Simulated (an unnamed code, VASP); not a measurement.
**TeO2 (tellurite glass TeO2) in two plane-wave programs**

Wanted: the spread between two codes on one cell, functional and k mesh. Of the first pair: The structure shown is the start of the unnamed-code relaxation below; VASP solves that cell, so the two are compared at the walk's first step.

Main program and level: unnamed code; plane waves, with VASP 6.6.1 beside it; r2SCAN with rVV10.

### Step 1. The structure

The cell holds 51 atoms: 17 Te and 34 O. Its edges and angles: a = 9.589 Å, b = 9.941 Å, c = 10.108 Å, α = 90.0°, β = 90.0°, γ = 90.0°. As first built, before any earlier steps moved the atoms or strained the cell (in the runner's words): 51 atoms (17 Te, 34 O) placed at random at 5.654 g/cm^3 and pushed apart to contact distance.

### Step 2. The unnamed code: relaxation, r2SCAN with rVV10

The unnamed code runs on its default PAW (the set named soft_2) files.

The two programs are compared at the cell with which this relaxation starts, whose forces are those of its first step.

input.yaml

```yaml
crystal:
  lattice:
    - [9.58897, 0.0, 0.0]
    - [0.0, 9.94065, 0.0]
    - [0.0, 0.0, 10.10832]
  atoms:
    - { symbol: Te, position: [0.57308, 0.19138, 0.19871] }
    - { symbol: Te, position: [0.81111, 0.29833, 0.57552] }
    - { symbol: Te, position: [0.48384, 0.24094, 0.61355] }
    - { symbol: Te, position: [0.25678, 0.78417, 0.30813] }
    - { symbol: Te, position: [0.54554, 0.6882, 0.43844] }
    - { symbol: Te, position: [0.19991, 0.10323, 0.46454] }
    - { symbol: Te, position: [0.10807, 0.26942, 0.80816] }
    - { symbol: Te, position: [0.29556, 0.45563, 0.0622] }
    - { symbol: Te, position: [0.95346, 0.838, 0.50945] }
    - { symbol: Te, position: [0.41417, 0.02025, 0.9302] }
    - { symbol: Te, position: [0.63405, 0.87569, 0.73884] }
    - { symbol: Te, position: [0.69897, 0.75692, 0.15357] }
    - { symbol: Te, position: [0.16687, 0.44836, 0.47628] }
    - { symbol: Te, position: [0.95221, 0.58405, 0.94506] }
    - { symbol: Te, position: [0.76876, 0.24702, 0.93898] }
    - { symbol: Te, position: [0.5978, 0.56133, 0.87553] }
    - { symbol: Te, position: [0.20307, 0.74013, 0.74515] }
    - { symbol: O, position: [0.60124, 0.91982, 0.93038] }
    - { symbol: O, position: [0.7583, 0.16214, 0.1209] }
    - { symbol: O, position: [0.96184, 0.00738, 0.43681] }
    - { symbol: O, position: [0.34708, 0.77949, 0.47761] }
    - { symbol: O, position: [0.49539, 0.76919, 0.26961] }
    - { symbol: O, position: [0.58333, 0.37701, 0.5253] }
    - { symbol: O, position: [0.96016, 0.18599, 0.92405] }
    - { symbol: O, position: [0.7907, 0.38139, 0.74297] }
    - { symbol: O, position: [0.88507, 0.68018, 0.09816] }
    - { symbol: O, position: [0.68628, 0.14683, 0.61345] }
    - { symbol: O, position: [0.13245, 0.59115, 0.64519] }
    - { symbol: O, position: [0.2146, 0.12022, 0.77601] }
    - { symbol: O, position: [0.06608, 0.74069, 0.38339] }
    - { symbol: O, position: [0.41563, 0.13889, 0.46454] }
    - { symbol: O, position: [0.99164, 0.22139, 0.6294] }
    - { symbol: O, position: [0.10549, 0.87587, 0.63472] }
    - { symbol: O, position: [0.73077, 0.66699, 0.32035] }
    - { symbol: O, position: [0.77053, 0.66882, 0.854] }
    - { symbol: O, position: [0.36617, 0.5375, 0.90268] }
    - { symbol: O, position: [0.23141, 0.98296, 0.31374] }
    - { symbol: O, position: [0.2244, 0.2949, 0.98692] }
    - { symbol: O, position: [0.47958, 0.03632, 0.13849] }
    - { symbol: O, position: [0.63429, 0.83267, 0.52612] }
    - { symbol: O, position: [0.52669, 0.70281, 0.75428] }
    - { symbol: O, position: [0.16956, 0.25951, 0.36063] }
    - { symbol: O, position: [0.30061, 0.87587, 0.95674] }
    - { symbol: O, position: [0.28631, 0.35567, 0.5994] }
    - { symbol: O, position: [0.04641, 0.74577, 0.86456] }
    - { symbol: O, position: [0.58017, 0.629, 0.05925] }
    - { symbol: O, position: [0.1234, 0.55719, 0.0708] }
    - { symbol: O, position: [0.46467, 0.9743, 0.71834] }
    - { symbol: O, position: [0.28903, 0.53599, 0.36127] }
    - { symbol: O, position: [0.79067, 0.42025, 0.01087] }
    - { symbol: O, position: [0.51725, 0.3109, 0.06543] }
kpoints:
  mp_grid: { grid: [1, 1, 1] }
hamiltonian:
  xc: r2scan
  dispersion: rvv10
scf:
  occupations: { method: fermi_dirac, width: 0.05 }
output:
  forces: true
  stress: true
relax:
  f_tol: 0.04
  max_steps: 60
  cell: { stress_tol: 0.1, fix: [alpha, beta, gamma] }
```

The run is started by

```console
$ dft run input.yaml --threads 4 --pin off --max-ram 15360MiB --backend cpu --events-out ev --progress --plain --runs-dir out
```

Numbers of over 12 decimals in the logs are rounded to 6 here.

Output:

```text
The last accepted step is kept in <dir> (removed where the run ends without a failure and the disk answers)
Engine: dft, x86_64-unknown-linux-gnu
Pseudopotentials: kind: paw
Pseudopotential: Te, paw, valence charge 16, recommended cutoff 500 eV (meta_gga), Te.paw
Pseudopotential: O, paw, valence charge 6, recommended cutoff 500 eV (meta_gga), O.paw
Functional definition: r2SCAN+rVV10
  parameter k0 = 0.174
  parameter k1 = 0.065
  parameter a1 = 4.9479
  exchange = r2scan_x(k0 = k0, k1 = k1, a1 = a1)
  correlation = r2scan_c + rvv10(11.95, 0.0093)
Crystal: 51 atoms, lattice volume = 963.531 Å³
Basis set: ecut = 500 eV, 24483 PW (Γ), exchange–correlation on 320×360×360 points (64 copies of the dense FFT grid, shifted against one another)
Bands: 289, of which v1, the nominal top of the filled ones, is band 238 counted from 1 (237 counted from 0)
Symmetry: 1 space group operations
Space group: P1 (ITA 1), of the structure as read, at distance tolerance 9.9e-5 Å
k-points: 1
Non-local potential: Te, projectors of the file, l = 0: 2, l = 1: 2, l = 2: 2, l = 3: 2
Non-local potential: O, projectors of the file, l = 0: 2, l = 1: 2, l = 2: 1
PAW form: soft (Blöchl's): semilocal exchange-correlation on the pseudo side does not see the compensation charge
rVV10 density: all electrons in the spheres
PAW frozen core: Te, regenerated for the run's functional (the file was generated under x = pbe(κ = 0.804, μ = 0.219515), c = pbe(β = 0.066725))
PAW frozen core: O, regenerated for the run's functional (the file was generated under x = pbe(κ = 0.804, μ = 0.219515), c = pbe(β = 0.066725))
PAW one-centre angular grid: Te, 590 points (default); XC on 160 Gauss nodes
PAW one-centre angular grid: O, 302 points (default); XC on 160 Gauss nodes
Initial density: superposition of atomic densities (neutral atoms: chi_scale 0, normalization atom), corrected by the library's trained network
Initial wavefunctions: pseudopotential atomic-orbital guess
Functional: x = r2scan, c = r2scan + rvv10(b = 11.95, C = 0.0093); τ floored in thin density (d = 2e-4 eV/Å³)
SCF iter   1: F=—  HF=-138158.291716 eV  |F-HF|=—  |Δ(HF+E_count)|=         —  Δρ=7.87e-3  dr2=7.50e-1  dr2_τ=2.09e0  ethr=1.77e-3  ⟨swp⟩=6.0  Hψ=1152  notcnv=0
preconditioner: auto → Resta (q_TF=auto, 2.426 Å⁻¹)  ε∞=3.7  [insulator: Δε(μ)=3.179 eV  Ē_g=12.695 eV  σ=0.050 eV  W_gap=1.00  n_scr=250 (ndim 8)  ℏωp=20.9 eV  f_vac=0.214  D(μ)=0.00/eV (n_scr^D=0)  ε∞_Penn≈3.7]
SCF iter   2: F=—  HF=-138158.961413 eV  |F-HF|=—  |Δ(HF+E_count)|=   6.70e-1  Δρ=4.89e-3  dr2=1.63e-1  dr2_τ=1.76e-2  ethr=1.58e-4  ⟨swp⟩=3.0  Hψ=483  notcnv=0  defer=47
SCF iter   3: F=—  HF=-138158.951016 eV  |F-HF|=—  |Δ(HF+E_count)|=   1.04e-2  Δρ=2.19e-3  dr2=5.32e-2  dr2_τ=6.11e-3  ethr=3.42e-5  ⟨swp⟩=2.0  Hψ=379  notcnv=0  defer=34
automatic band count: iteration 3 solves 276 bands in place of 289: the levels show a gap, and the empty bands left out lie too high to hold charge; the band table lists the bands solved (type scf.n_extra_bands for more)
SCF iter   4: F=—  HF=-138158.943889 eV  |F-HF|=—  |Δ(HF+E_count)|=   7.13e-3  Δρ=6.59e-4  dr2=4.28e-3  dr2_τ=7.04e-4  ethr=1.12e-5  ⟨swp⟩=2.0  Hψ=379  notcnv=0  defer=34
SCF iter   5: F=—  HF=-138158.943703 eV  |F-HF|=—  |Δ(HF+E_count)|=   1.86e-4  Δρ=2.48e-4  dr2=6.73e-4  dr2_τ=5.43e-5  ethr=9.00e-7  ⟨swp⟩=2.0  Hψ=394  notcnv=0  defer=34
SCF iter   6: F=—  HF=-138158.943886 eV  |F-HF|=—  |Δ(HF+E_count)|=   1.83e-4  Δρ=1.17e-4  dr2=1.69e-4  dr2_τ=1.42e-5  ethr=1.41e-7  ⟨swp⟩=2.0  Hψ=387  notcnv=0  defer=34
SCF iter   7: F=—  HF=-138158.943917 eV  |F-HF|=—  |Δ(HF+E_count)|=   3.08e-5  Δρ=6.03e-5  dr2=3.78e-5  dr2_τ=4.33e-6  ethr=3.54e-8  ⟨swp⟩=2.0  Hψ=395  notcnv=0  defer=34
SCF iter   8: F=—  HF=-138158.943484 eV  |F-HF|=—  |Δ(HF+E_count)|=   4.33e-4  Δρ=2.16e-5  dr2=5.56e-6  dr2_τ=4.38e-7  ethr=7.95e-9  ⟨swp⟩=2.0  Hψ=425  notcnv=0  defer=34
SCF iter   9: F=—  HF=-138158.943486 eV  |F-HF|=—  |Δ(HF+E_count)|=   1.95e-6  Δρ=9.60e-6  dr2=1.10e-6  dr2_τ=8.64e-8  ethr=1.17e-9  ⟨swp⟩=2.0  Hψ=387  notcnv=0  defer=34
SCF iter  10: F=—  HF=-138158.943487 eV  |F-HF|=—  |Δ(HF+E_count)|=   1.02e-6  Δρ=8.46e-6  dr2=7.15e-7  dr2_τ=7.96e-8  ethr=2.32e-10  ⟨swp⟩=2.0  Hψ=395  notcnv=0  defer=34
SCF iter  11: F=-138158.943488 eV  HF=-138158.943488 eV  |F-HF|=5.49e-8  |Δ(HF+E_count)|=   5.42e-8  Δρ=1.60e-6  dr2=3.67e-8  dr2_τ=1.55e-9  ethr=2.10e-11  ⟨swp⟩=3.0  Hψ=1019  notcnv=0
SCF 1 converged in 11 iterations: F = -138158.943488 eV  dr2 = 3.67e-8
  greatest PAW one-centre occupation: 0.998 electrons in one spin orbital (limit 2), on the Te atom at site 6 (counted from 0), in its partial waves of l = 2
[...]
SCF converged after 7 iterations
Free energy (F): -138160.151813 eV
Harris-Foulkes:  -138160.151813 eV  (|F-HF|=1.46e-10)
Internal energy: -138160.151813 eV  (E = F + TS)
E sigma→0 (E₀):  -138160.151813 eV
Fermi energy:    7.931626 eV
--- Per-component energies (eV) ---
  E_band       = -5788.646614
  E_kinetic    = 9065.213092
  E_local      = -41375.387415  (includes V_loc(G=0)·N_el)
  E_nonlocal   = -3664.307782
  E_hartree    = 21612.337220
  E_xc         = -4395.361160
  E_vxc        = -5471.464566  (∫ρ·V_xc dr)
  E_paw        = -85119.960963  (= ΣΔE_a)
  E_vpaw       = -7920.295038  (= ΣTr[D̂ρ^β])
  E_aug_tail   = 0.025940  (compensation charges beyond the density's cutoff)
  E_vtau       = 352.892614  (kinetic-family band-sum trace: ∫τ·v_τ [+ j·A + Jᵃ·Aᵃ] dr)
  E_ewald      = -34286.467296
  E_core_change = 3.756552  (= ΣΔE_core)
  E_smearing   = -0.000000  (= −TS)
  E_closure    = -0.000000  (closes the sum)
  Σ components = -138160.151813   (vs F -138160.151813, Δ=0.00e0)
--- Forces (eV/Å), atoms counted from 1 ---
  atom   1  Te    -0.00388455    -0.01197926    -0.01000244
  atom   2  Te    -0.00028948    -0.00879643    -0.00162955
  atom   3  Te     0.02061455     0.00472901     0.01261241
  atom   4  Te    -0.00804961     0.00385180     0.01393065
  atom   5  Te    -0.01054360     0.00619000     0.00106207
  atom   6  Te    -0.00864526    -0.01393392    -0.00177171
  atom   7  Te    -0.00274403    -0.01013656     0.01101148
  atom   8  Te     0.00708121    -0.00269701     0.00023159
  atom   9  Te    -0.01494602     0.00295051    -0.01286523
  atom  10  Te     0.01795652     0.01245104     0.00033762
  atom  11  Te    -0.00745607     0.00389384    -0.00196213
  atom  12  Te    -0.00258467     0.01448998     0.01601219
  atom  13  Te    -0.00093332     0.02069815    -0.01228409
  atom  14  Te     0.00407593    -0.00464468     0.00562167
  atom  15  Te    -0.00100898    -0.01310184     0.00197311
  atom  16  Te    -0.00266879     0.01193898    -0.00285620
  atom  17  Te     0.00758589    -0.00178862    -0.00592309
  atom  18  O     -0.00479167    -0.00562235    -0.00643396
  atom  19  O      0.00480994     0.00079847    -0.00381855
  atom  20  O      0.00235944    -0.00098819     0.00326228
  atom  21  O      0.00838498    -0.00281107     0.00097989
  atom  22  O     -0.00028298     0.00512640    -0.00651888
  atom  23  O     -0.00609594    -0.00229656     0.00523809
  atom  24  O      0.00276797     0.00380453     0.00170620
[...]
atom  44  O      0.00598931    -0.00785441    -0.00034763
  atom  45  O     -0.00488381     0.00974038     0.00612218
  atom  46  O     -0.00191914    -0.00823858    -0.00345722
  atom  47  O     -0.00478504     0.01000156     0.00245956
  atom  48  O     -0.00153676     0.00281945     0.00412545
  atom  49  O     -0.00554862    -0.01266941     0.00331612
  atom  50  O     -0.00278178     0.00242066     0.00071713
  atom  51  O     -0.00170007     0.00540276     0.00066876
  max |Σ_I F_I| component: 2.45e-5 eV/Å
--- Stress (GPa, compression-positive) ---
        0.029642       0.073475      -0.576218
        0.073473       0.027163       0.581375
       -0.576218       0.581375       0.013452
  P = ⅓ Tr σ = 0.0234 GPa (0.234 kbar)
--- Relaxed structure (19 steps of the walk, 17 accepted, 1 SCFs on fresh bases) ---
  F+E_penalty+E_count = -138160.15181274 eV   max|allowed force component| = 2.070e-2 eV/Å   (the final SCF, on the basis selected at the relaxed cell)
  cell:  # Å, volume = 839.0680 Å³
    - [9.355728, 0, 0]
    - [0, 9.402140, 0]
    - [0, 0, 9.538780]
  atoms:
    - { symbol: Te, position: [0.613964, 0.179092, 0.236949] }
    - { symbol: Te, position: [0.814191, 0.299379, 0.559515] }
    - { symbol: Te, position: [0.483407, 0.244443, 0.627366] }
    - { symbol: Te, position: [0.240841, 0.786725, 0.283161] }
    - { symbol: Te, position: [0.519315, 0.692153, 0.449932] }
    - { symbol: Te, position: [0.206246, 0.112336, 0.450721] }
    - { symbol: Te, position: [0.105630, 0.252410, 0.804479] }
    - { symbol: Te, position: [0.300833, 0.442759, 0.073174] }
    - { symbol: Te, position: [0.908777, 0.807109, 0.483462] }
    - { symbol: Te, position: [0.425467, 0.022327, 0.962603] }
    - { symbol: Te, position: [0.643816, 0.884215, 0.741026] }
    - { symbol: Te, position: [0.704104, 0.760798, 0.161888] }
    - { symbol: Te, position: [0.158744, 0.465325, 0.480335] }
    - { symbol: Te, position: [0.960713, 0.592560, 0.935167] }
    - { symbol: Te, position: [0.775426, 0.237057, 0.947823] }
    - { symbol: Te, position: [0.597747, 0.553683, 0.871302] }
    - { symbol: Te, position: [0.186904, 0.795831, 0.727325] }
    - { symbol: O, position: [0.613242, 0.922797, 0.946703] }
    - { symbol: O, position: [0.784488, 0.138522, 0.128552] }
    - { symbol: O, position: [0.874121, -0.034725, 0.382765] }
    - { symbol: O, position: [0.327684, 0.808045, 0.467396] }
    - { symbol: O, position: [0.488301, 0.756994, 0.264383] }
    - { symbol: O, position: [0.580533, 0.391586, 0.536728] }
    - { symbol: O, position: [0.957632, 0.150868, 0.908636] }
    - { symbol: O, position: [0.815639, 0.385976, 0.733983] }
    - { symbol: O, position: [0.891470, 0.683079, 0.100204] }
    - { symbol: O, position: [0.682260, 0.148430, 0.612661] }
    - { symbol: O, position: [0.151118, 0.612968, 0.647067] }
    - { symbol: O, position: [0.216191, 0.096677, 0.768080] }
    - { symbol: O, position: [0.054740, 0.726223, 0.364625] }
    - { symbol: O, position: [0.418889, 0.143767, 0.462039] }
    - { symbol: O, position: [0.991668, 0.205182, 0.606305] }
    - { symbol: O, position: [0.058987, 0.895041, 0.603505] }
    - { symbol: O, position: [0.728013, 0.661073, 0.336717] }
    - { symbol: O, position: [0.773923, 0.670954, 0.846686] }
    - { symbol: O, position: [0.380415, 0.515073, 0.903119] }
    - { symbol: O, position: [0.206823, 0.996007, 0.285703] }
    - { symbol: O, position: [0.222601, 0.277067, 0.992210] }
    - { symbol: O, position: [0.499699, 0.028435, 0.176370] }
    - { symbol: O, position: [0.613320, 0.852043, 0.525996] }
    - { symbol: O, position: [0.524067, 0.708693, 0.757490] }
    - { symbol: O, position: [0.178183, 0.280685, 0.347370] }
    - { symbol: O, position: [0.317162, 0.866533, 0.992633] }
    - { symbol: O, position: [0.276133, 0.355029, 0.602960] }
    - { symbol: O, position: [0.043104, 0.776633, 0.866083] }
    - { symbol: O, position: [0.591914, 0.620445, 0.061623] }
    - { symbol: O, position: [0.136815, 0.560662, 0.072180] }
    - { symbol: O, position: [0.471875, 0.990106, 0.734869] }
    - { symbol: O, position: [0.291058, 0.552228, 0.363024] }
    - { symbol: O, position: [0.830585, 0.410374, 0.022272] }
    - { symbol: O, position: [0.551674, 0.306425, 0.101502] }
```

It took 29 min on 4 threads of Intel Xeon Platinum 8375C at 2.90GHz (Ice Lake), shared host; peak memory 3.6 GiB.

(Part 1 of 2 ends here.)

[Lines on the potential files, build, host, timing and source positions are cut from VASP's logs without a mark.]

[Logs are printed without paths, hosts, clocks, repeated set-up lines and the standing remarks that a program may print on its own settings, such as how far it seeks lower states.]

[Hosts, paths, dates, database ids (printed as entryN), source tags and the programs' standing remarks are cut or masked in the printed files.]

[VASP runs that did not converge can be left out without a line of their own.]
